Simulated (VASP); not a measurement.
Method: vdW-DF-cx, VASP's PBE PAW potentials (set 64) (plane waves; VASP 6.6.1).

A VASP calculation is set up with these files.

### INCAR
```
SYSTEM = TaC
PREC = Accurate; ENCUT = 520; LREAL = .FALSE.
LASPH = .TRUE.
EDIFF = 1E-7; NELM = 100; ALGO = Normal
LMAXMIX = 6
ISMEAR = -5
GGA = CX; LUSE_VDW = .TRUE.; AGGAC = 0.0
ISIF = 2
LWAVE = .FALSE.; LCHARG = .TRUE.; LORBIT = 11
NEDOS = 601
```

**POSCAR**
```
TaC
1
    0.0000000000     2.2275637801     2.2275637801
    2.2275637801     0.0000000000     2.2275637801
    2.2275637801     2.2275637801     0.0000000000
Ta C
1 1
Direct
  0.0000000000   0.0000000000   0.0000000000
  0.5000000000   0.5000000000   0.5000000000
```

File KPOINTS:
```
Automatic mesh
0
Gamma
16 16 16
0 0 0
```

POTCAR, in this order: Ta_pv C (PBE.64 set). Program: vasp_std.

Unless said otherwise, spin-orbit coupling is left out, though it shifts the bands of the heavy elements here.

Estimate the energy per atom (σ→0), band gap (on the k-mesh).

```
Property                                                     Value
------------------------  ----------------------------------------
energy per atom (σ→0)                               -9.579 eV/atom
band gap (on the k-mesh)  none (metal, semimetal or under 0.01 eV)
```

OSZICAR:
```
...
DAV:   7    -0.191829953740E+02    0.54313E-01   -0.30358E-01  3498   0.502E+00    0.581E+00
DAV:   8    -0.191584311740E+02    0.24564E-01   -0.63214E-02  3448   0.237E+00    0.365E-01
DAV:   9    -0.191573483006E+02    0.10829E-02   -0.93248E-03  3663   0.629E-01    0.182E-01
DAV:  10    -0.191571549179E+02    0.19338E-03   -0.15254E-03  3588   0.365E-01    0.285E-02
DAV:  11    -0.191571412230E+02    0.13695E-04   -0.49175E-05  3789   0.789E-02    0.185E-02
DAV:  12    -0.191571374255E+02    0.37975E-05   -0.91762E-06  3701   0.314E-02    0.733E-03
DAV:  13    -0.191571374907E+02   -0.65142E-07   -0.31914E-07  3464   0.710E-03
   1 F= -.19157137E+02 E0= -.19157137E+02  d E =0.000000E+00
```

The compound is TaC in the rock salt structure. It was relaxed first. The electron count is odd and the run is not spin-polarised, which forces a metal.
